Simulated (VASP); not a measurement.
Level: PBE GGA, VASP's PBE PAW potentials (set 64) (plane waves; VASP 6.6.1).

VASP ran on this input.

### INCAR
```
LCHARG = F
ISMEAR = 1
ALGO = Normal
NELM = 100   # most electronic steps
LASPH = T   # aspherical one-centre terms
IMIX = 1
LWAVE = F
BMIX = 3.0
ISIF = 2
SIGMA = 0.1   # width (eV)
SYSTEM = VN
GGA = PE   # PBE
LREAL = F
PREC = Accurate
LMAXMIX = 4   # l cut-off of mixed one-centre charges
ENCUT = 520
AMIX = 1.0
EDIFF = 1E-6   # SCF stop (eV)
```

KPOINTS:
```
Automatic mesh
0
Gamma
14 14 14
0 0 0
```

File POSCAR:
```
VN
1
    0.0000000000     2.0700000000     2.0700000000
    2.0700000000     0.0000000000     2.0700000000
    2.0700000000     2.0700000000     0.0000000000
V N
1 1
Direct
  0.0000000000   0.0000000000   0.0000000000
  0.5000000000   0.5000000000   0.5000000000
```

POTCAR, in this order: V_sv N (PBE.64 set). Program: vasp_std.

Output

File OSZICAR:
```
       N       E                     dE             d eps       ncg     rms          rms(c)
DAV:   1     0.146457401121E+03    0.14646E+03   -0.10026E+04  2704   0.157E+03
DAV:   2    -0.168613549133E+02   -0.16332E+03   -0.15830E+03  2904   0.425E+02
DAV:   3    -0.245499961613E+02   -0.76886E+01   -0.75824E+01  2982   0.937E+01
DAV:   4    -0.246626279029E+02   -0.11263E+00   -0.11249E+00  3039   0.112E+01
DAV:   5    -0.246638191431E+02   -0.11912E-02   -0.11912E-02  3089   0.110E+00    0.292E+01
DAV:   6    -0.245334807642E+02    0.13034E+00   -0.58796E+01  3117   0.994E+01    0.282E+01
DAV:   7    -0.338351214973E+02   -0.93016E+01   -0.20515E+02  3560   0.172E+02    0.303E+01
DAV:   8    -0.299791405542E+02    0.38560E+01   -0.15328E+02  3116   0.177E+02    0.361E+01
DAV:   9    -0.481763641263E+02   -0.18197E+02   -0.44052E+02  3676   0.248E+02    0.395E+01
DAV:  10    -0.339862084364E+02    0.14190E+02   -0.27885E+02  3255   0.254E+02    0.411E+01
DAV:  11    -0.565570937414E+02   -0.22571E+02   -0.59904E+02  3795   0.288E+02    0.429E+01
DAV:  12    -0.349248911315E+02    0.21632E+02   -0.34315E+02  3340   0.298E+02    0.430E+01
DAV:  13    -0.590405098824E+02   -0.24116E+02   -0.65677E+02  3801   0.300E+02    0.435E+01
DAV:  14    -0.347709961784E+02    0.24270E+02   -0.35990E+02  3423   0.311E+02    0.433E+01
DAV:  15    -0.592216138856E+02   -0.24451E+02   -0.66542E+02  3741   0.302E+02    0.433E+01
DAV:  16    -0.344476131117E+02    0.24774E+02   -0.35803E+02  3449   0.312E+02    0.432E+01
DAV:  17    -0.589643140515E+02   -0.24517E+02   -0.66233E+02  3766   0.301E+02    0.432E+01
DAV:  18    -0.345027199921E+02    0.24462E+02   -0.35779E+02  3415   0.311E+02    0.433E+01
DAV:  19    -0.591453694968E+02   -0.24643E+02   -0.66672E+02  3770   0.302E+02    0.433E+01
DAV:  20    -0.345882111586E+02    0.24557E+02   -0.35950E+02  3413   0.312E+02    0.433E+01
DAV:  21    -0.592625489868E+02   -0.24674E+02   -0.66814E+02  3767   0.302E+02    0.433E+01
DAV:  22    -0.345375686040E+02    0.24725E+02   -0.36402E+02  3433   0.313E+02    0.433E+01
DAV:  23    -0.198430512632E+03   -0.16389E+03   -0.69762E+02  3722   0.302E+02    0.445E+01
DAV:  24    -0.347694669684E+02    0.16366E+03   -0.42636E+02  3386   0.317E+02    0.440E+01
DAV:  25    -0.204355580475E+05   -0.20401E+05   -0.20352E+05  3765   0.304E+02    0.762E+01
DAV:  26    -0.412496360474E+05   -0.20814E+05   -0.41304E+05  3425   0.352E+02    0.376E+01
DAV:  27    -0.164340053075E+06   -0.12309E+06   -0.16371E+06  3794   0.347E+02    0.102E+02
DAV:  28    -0.265333869186E+06   -0.10099E+06   -0.26554E+06  3490   0.438E+02    0.354E+02
```

File stdout:
```
...
 WARNING: Sub-Space-Matrix is not hermitian in DAV           23
  -11.9247806921582
 WARNING: Sub-Space-Matrix is not hermitian in DAV           24
   110.434257323356
 WARNING: Sub-Space-Matrix is not hermitian in DAV            1
  -1.61150045490977
 WARNING: Sub-Space-Matrix is not hermitian in DAV            2
 -0.864607676865810
 WARNING: Sub-Space-Matrix is not hermitian in DAV            3
  0.443649850772208
 WARNING: Sub-Space-Matrix is not hermitian in DAV            4
   5.64622737963255
 WARNING: Sub-Space-Matrix is not hermitian in DAV            5
 -3.882539852474071E-003
 WARNING: Sub-Space-Matrix is not hermitian in DAV            6
   1358.31543117999
 WARNING: Sub-Space-Matrix is not hermitian in DAV            7
  -2148.43330517463
 WARNING: Sub-Space-Matrix is not hermitian in DAV            8
   693.551435393308
 WARNING: Sub-Space-Matrix is not hermitian in DAV            9
  -2724.18652275699
 WARNING: Sub-Space-Matrix is not hermitian in DAV           10
   1797.54968933905

 -----------------------------------------------------------------------------
|                                                                             |
|     EEEEEEE  RRRRRR   RRRRRR   OOOOOOO  RRRRRR      ###     ###     ###     |
|     E        R     R  R     R  O     O  R     R     ###     ###     ###     |
|     E        R     R  R     R  O     O  R     R     ###     ###     ###     |
|     EEEEE    RRRRRR   RRRRRR   O     O  RRRRRR       #       #       #      |
|     E        R   R    R   R    O     O  R   R                               |
|     E        R    R   R    R   O     O  R    R      ###     ###     ###     |
|     EEEEEEE  R     R  R     R  OOOOOOO  R     R     ###     ###     ###     |
|                                                                             |
|     EDDAV: Call to ZHEGV failed. Returncode = 7 2 10                        |
|                                                                             |
|       ---->  I REFUSE TO CONTINUE WITH THIS SICK JOB ... BYE!!! <----       |
|                                                                             |
 -----------------------------------------------------------------------------
```

VASP stops with an error: EDDAV: Call to ZHEGV failed. Returncode = 7 2 10 ----> I REFUSE TO CONTINUE WITH THIS SICK JOB ... BYE!!! <----

The self-consistency loop diverged before the stop, so none of the energies above is a PBE energy of VN.

The compound is VN in the rock salt structure, which distorts at low temperature. The cell was not relaxed at this level. The run is one of a series of settings (AMIX = 1.0, BMIX = 3.0, IMIX = 1 against the base run), some of them coarse on purpose. The run is not spin-polarised, so no magnetic state was tried.
